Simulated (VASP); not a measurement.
OSZICAR of a VASP run on Sn (diamond):

**OSZICAR**
```
       N       E                     dE             d eps       ncg     rms          rms(c)
DAV:   1     0.206133774287E+03    0.20613E+03   -0.14931E+04  1692   0.213E+03
DAV:   2     0.127195636437E+02   -0.19341E+03   -0.19116E+03  1692   0.438E+02
DAV:   3    -0.649355582700E+01   -0.19213E+02   -0.19105E+02  1904   0.147E+02
DAV:   4    -0.711671854802E+01   -0.62316E+00   -0.62247E+00  1922   0.285E+01
DAV:   5    -0.714127826997E+01   -0.24560E-01   -0.24559E-01  2260   0.526E+00    0.283E+00
DAV:   6    -0.712986711336E+01    0.11411E-01   -0.22967E-02  2042   0.214E+00    0.169E+00
DAV:   7    -0.712765033034E+01    0.22168E-02   -0.39462E-02  1758   0.236E+00    0.166E-01
DAV:   8    -0.713042690632E+01   -0.27766E-02   -0.60133E-03  1834   0.933E-01    0.575E-02
DAV:   9    -0.713124153554E+01   -0.81463E-03   -0.14013E-03  1788   0.219E-01    0.151E-02
DAV:  10    -0.713131577164E+01   -0.74236E-04   -0.13971E-04  2006   0.772E-02    0.811E-03
DAV:  11    -0.713133267113E+01   -0.16899E-04   -0.48680E-05  1732   0.424E-02    0.257E-03
DAV:  12    -0.713133256348E+01    0.10765E-06   -0.98362E-07  1622   0.109E-02    0.588E-04
DAV:  13    -0.713133248595E+01    0.77531E-07   -0.12951E-07  1410   0.375E-03
   1 F= -.71313325E+01 E0= -.71311294E+01  d E =-.609361E-03
```

Question: Which electronic solver shows in the log?

Answer: It is blocked Davidson (ALGO = Normal, or the opening steps of other solvers). The INCAR had ALGO = Normal.

Question: Can the final energy be trusted as converged?

Answer: The calculation finished and met its thresholds. It stopped with EDIFF = 1E-7, NELM = 100 (revPBE GGA, plane waves, VASP's PBE PAW potentials (set 64)).

The compound is Sn in the diamond structure, grey tin, stable below 13 °C. It was relaxed first, which changed the volume by +10 %.
